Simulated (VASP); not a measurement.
Here is the system:

```
MnSb
1.0
    1.97302    -3.41737     0.00000
    1.97302     3.41737     0.00000
    0.00000     0.00000     5.39156
Mn Sb
2 2
Cartesian
  0.00000   0.00000   2.69578
  0.00000   0.00000   0.00000
  1.97302   1.13912   1.34789
  1.97302  -1.13912   4.04367
```
Starting moments (μB, in the order of the record's atoms Mn Mn Sb Sb): 2.9 2.9 -0.1 -0.1.

These are PBEsol GGA, VASP's PBE PAW potentials (set 64) (plane waves; VASP) values and carry that method's errors. Settings: 520 eV cut-off, 9×9×6 Γ-centred mesh, first-order Methfessel-Paxton smearing of 0.10 eV, potentials Mn_pv Sb.

Task: Give the stress tensor in GPa (positive for a compressed cell).

Result: 
```
2.54  0.00  0.00
0.00  2.54  0.00
0.00  0.00  2.62
```
The pressure is its mean diagonal, 2.56 GPa.

The compound is MnSb in the NiAs type structure. This cell is one point of a volume scan, at 0.97 of the reference volume.
